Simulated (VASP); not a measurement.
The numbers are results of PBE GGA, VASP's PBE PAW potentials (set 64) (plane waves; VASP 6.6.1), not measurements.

VASP input:

### INCAR
```
ALGO=Normal
DIPOL=0.5 0.5 0.5
EDIFF=1E-6
ENCUT=400
GGA=PE
IDIPOL=3
ISMEAR=1
LASPH=.True.
LCHARG=.False.
LDIPOL=.True.
LMAXMIX=4
LORBIT=11
LREAL=.False.
LVHAR=.True.
LWAVE=.False.
NELM=100
NELMIN=4
PREC=Normal
SIGMA=0.1
SYSTEM=FeAl(110) slab
```

**KPOINTS**
```
kpoints
0
Gamma
 10 7 1
0 0 0
```

POSCAR:
```
FeAl(110) slab
2.8686490
  1.0000001572   0.0000000000   0.0000000000
  0.0000000000   1.4142136244   0.0000000000
  0.0000000000   0.0000000000  10.1043881862
Al Fe
7 7
Cartesian
  0.5000000786   1.4142136244   2.9120267468
  0.5000000786   0.7071068122   3.6456938981
  0.5000000786   1.4142136244   4.3433297631
  0.5000000786   0.7071068122   5.0521940931
  0.5000000786   1.4142136244   5.7610584231
  0.5000000786   0.7071068122   6.4586942881
  0.5000000786   1.4142136244   7.1923614394
  0.0000000000   0.7071068122   2.9495584812
  0.0000000000   1.4142136244   3.6334664870
  0.0000000000   0.7071068122   4.3458607264
  0.0000000000   1.4142136244   5.0521940931
  1.0000001572   0.7071068122   5.7585274598
  0.0000000000   1.4142136244   6.4709216991
  0.0000000000   0.7071068122   7.1548297050
```

POTCAR, in this order: Al Fe (PBE.64 set). Program: vasp_std. Read from the step before: WAVECAR.

**Question.** What does the run give for the energy per atom (σ→0), band gap (on the k-mesh)?

**Answer.** 
The energy per atom (σ→0) is -6.063 eV/atom. The band gap (on the k-mesh) is none (metal, semimetal or under 0.01 eV).

OSZICAR:
```
...
DAV:  11    -0.848790979939E+02   -0.17120E-04   -0.33919E-05  3590   0.513E-02    0.190E-01
DAV:  12    -0.848790039171E+02    0.94077E-04   -0.16389E-04  4112   0.126E-01    0.484E-02
DAV:  13    -0.848790144320E+02   -0.10515E-04   -0.16386E-05  3300   0.287E-02    0.410E-02
DAV:  14    -0.848790165877E+02   -0.21557E-05   -0.56773E-07  1290   0.879E-03    0.456E-02
DAV:  15    -0.848790147820E+02    0.18056E-05   -0.13257E-06  1266   0.149E-02    0.337E-02
DAV:  16    -0.848790134368E+02    0.13453E-05   -0.37924E-06  1620   0.193E-02    0.123E-02
DAV:  17    -0.848790140957E+02   -0.65889E-06   -0.15188E-06  1330   0.707E-03
   1 F= -.84879014E+02 E0= -.84877362E+02  d E =-.495516E-02
```

The cell is a thin slab with vacuum, built from FeAl (CsCl type): (110) face. The run is not spin-polarised, so no magnetic state was tried.
